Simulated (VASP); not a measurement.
All values below come from PBE GGA, VASP's PBE PAW potentials (set 64) (plane waves; VASP).

A VASP calculation is set up with these files.

### INCAR
```
SYSTEM = Ta
PREC = Accurate; ENCUT = 400; LREAL = .False.
LASPH = .True.
EDIFF = 1E-6; NELM = 100; ALGO = Damped
LMAXMIX = 6
ISMEAR = 1; SIGMA = 0.1
GGA = PE
ISIF = 2
LWAVE = .False.; LCHARG = .False.
```

**POSCAR**
```
Ta
1
   -1.6793220000     1.6312140000     1.6036230000
    1.6793220000    -1.6312140000     1.6036230000
    1.6793220000     1.6312140000    -1.6036230000
Ta
1
Direct
  0.0000000000   0.0000000000   0.0000000000
```

**KPOINTS**
```
Automatic mesh
0
Gamma
14 14 14
0 0 0
```

POTCAR, in this order: Ta_pv (PBE.64 set). Program: vasp_std.

The resulting files:

OSZICAR:
```
       N       E                     dE             d eps       ncg     rms           ort
DAV:   1     0.779618360502E+02    0.77962E+02   -0.53156E+03  3852   0.109E+03
DAV:   2    -0.528707138762E+01   -0.83249E+02   -0.82035E+02  3852   0.317E+02
DAV:   3    -0.117830911463E+02   -0.64960E+01   -0.62410E+01  3852   0.867E+01
DAV:   4    -0.121833599244E+02   -0.40027E+00   -0.37455E+00  3852   0.180E+01
DAV:   5    -0.122262863365E+02   -0.42926E-01   -0.39420E-01  3852   0.399E+00
SDA:   6    -0.115512116538E+02    0.67507E+00   -0.37515E+00  3852   0.938E+00   0.000E+00
DMP:   7    -0.117342823615E+02   -0.18307E+00   -0.54244E-01  3852   0.144E+00  -0.224E-01
DMP:   8    -0.117617440019E+02   -0.27462E-01   -0.47246E-01  3852   0.117E+00   0.265E-02
DMP:   9    -0.117854361899E+02   -0.23692E-01   -0.48126E-02  3852   0.119E-01   0.397E-03
DMP:  10    -0.117859839272E+02   -0.54774E-03   -0.54456E-02  3852   0.172E-01  -0.934E-02
DMP:  11    -0.117895114058E+02   -0.35275E-02   -0.19996E-02  3852   0.349E-02   0.395E-02
DMP:  12    -0.117903654730E+02   -0.85407E-03   -0.42213E-03  3852   0.135E-02  -0.781E-03
DMP:  13    -0.117905978900E+02   -0.23242E-03   -0.31158E-03  3852   0.741E-03   0.982E-04
DMP:  14    -0.117907659791E+02   -0.16809E-03   -0.72990E-04  3852   0.155E-03   0.709E-04
DMP:  15    -0.117907963261E+02   -0.30347E-04   -0.32750E-04  3852   0.916E-04  -0.254E-04
DMP:  16    -0.117908154506E+02   -0.19124E-04   -0.14073E-04  3852   0.303E-04   0.127E-04
DMP:  17    -0.117908228770E+02   -0.74265E-05   -0.41107E-05  3852   0.104E-04  -0.416E-06
DMP:  18    -0.117908254357E+02   -0.25586E-05   -0.26796E-05  3852   0.608E-05   0.162E-05
DMP:  19    -0.117908270925E+02   -0.16569E-05   -0.86519E-06  3852   0.145E-05   0.186E-05
DMP:  20    -0.117908274256E+02   -0.33303E-06   -0.15833E-06  3852   0.430E-06  -0.891E-07
   1 F= -.11790827E+02 E0= -.11790906E+02  d E =0.236163E-03
```

OUTCAR:
```
------------------------ aborting loop because EDIFF is reached ----------------------------------------
  FORCE on cell =-STRESS in cart. coord.  units (eV):
  Direction    XX          YY          ZZ          XY          YZ          ZX
  --------------------------------------------------------------------------------------
  Total        0.5263663      1.0819473      1.2800533      0.0000000     -0.0000000      0.0000000
  in kB       47.9945047     98.6528221    116.7162843      0.0000000     -0.0000000      0.0000000
  external PRESSURE =      87.7878704 kB  Pullay stress =       0.0000000 kB
  volume of cell :       17.57
      direct lattice vectors                 reciprocal lattice vectors
    -1.679322000  1.631214000  1.603623000     0.000000000  0.306520175  0.311793982
     1.679322000 -1.631214000  1.603623000     0.297739207  0.000000000  0.311793982
     1.679322000  1.631214000 -1.603623000     0.297739207  0.306520175  0.000000000
 POSITION                                       TOTAL-FORCE (eV/Angst)
 -----------------------------------------------------------------------------------
      0.00000      0.00000      0.00000         0.000000      0.000000      0.000000
 -----------------------------------------------------------------------------------
    total drift:                                0.000000     -0.000000      0.000000
  FREE ENERGIE OF THE ION-ELECTRON SYSTEM (eV)
  ---------------------------------------------------
  free  energy   TOTEN  =       -11.7908274256 eV

  energy  without entropy=      -11.7910635888  energy(sigma->0) =      -11.79090615
```
(Selected blocks of OUTCAR.)

**OUTCAR**
```
 val. band max:        5.6859937675   @ k =   0.2143  -0.1429   0.0714

 cond. band min:       5.6950000592   @ k =  -0.1429  -0.2857   0.1429


 Fermi energy:         5.6935548474

 k-point     1 :       0.0000    0.0000    0.0000
  band No.  band energies     occupation
      1     -27.2950      2.00000
      2     -27.2859      2.00000
      3     -27.2815      2.00000
      4      -2.3220      2.00000
      5       6.1605     -0.00000
      6       6.3936     -0.00000
      7       6.7595     -0.00000
      8       9.4072      0.00000
      9      10.1245      0.00000

 k-point     2 :       0.0714    0.0000    0.0000
  band No.  band energies     occupation
      1     -27.3524      2.00000
      2     -27.3173      2.00000
      3     -27.2855      2.00000
      4      -2.0809      2.00000
      5       6.0816     -0.00000
      6       6.5387     -0.00000
      7       6.6896     -0.00000
      8       9.4191      0.00000
      9       9.8866      0.00000

 k-point     3 :       0.1429    0.0000    0.0000
  band No.  band energies     occupation
      1     -27.5408      2.00000
      2     -27.3792      2.00000
      3     -27.2906      2.00000
      4      -1.4012      2.00000
      5       5.6687      1.41067
      6       6.3980     -0.00000
      7       7.2072     -0.00000
      8       9.4078      0.00000
      9       9.6072      0.00000

 k-point     4 :       0.2143    0.0000   -0.0000
  band No.  band energies     occupation
      1     -27.8039      2.00000
      2     -27.4675      2.00000
      3     -27.2981      2.00000
      4      -0.4276      2.00000
      5       5.1153      2.00000
      6       5.8992     -0.01337
      7       8.3147      0.00000
      8       9.4383      0.00000
      9       9.7280      0.00000

 k-point     5 :       0.2857    0.0000    0.0000
  band No.  band energies     occupation
      1     -28.0842      2.00000
      2     -27.5639      2.00000
      3     -27.3064      2.00000
...
```

The all-band solver leaves the empty bands unoptimised. Unless said otherwise, spin-orbit coupling is left out, though it shifts the bands of the heavy elements here.

The crystal is bcc Ta with its cell strained to body-centred orthorhombic (Immm), hence the unequal stresses along the three axes. The cell was not relaxed at this level. The run is one of a series of settings (ALGO = Damped against the base run), some of them coarse on purpose.
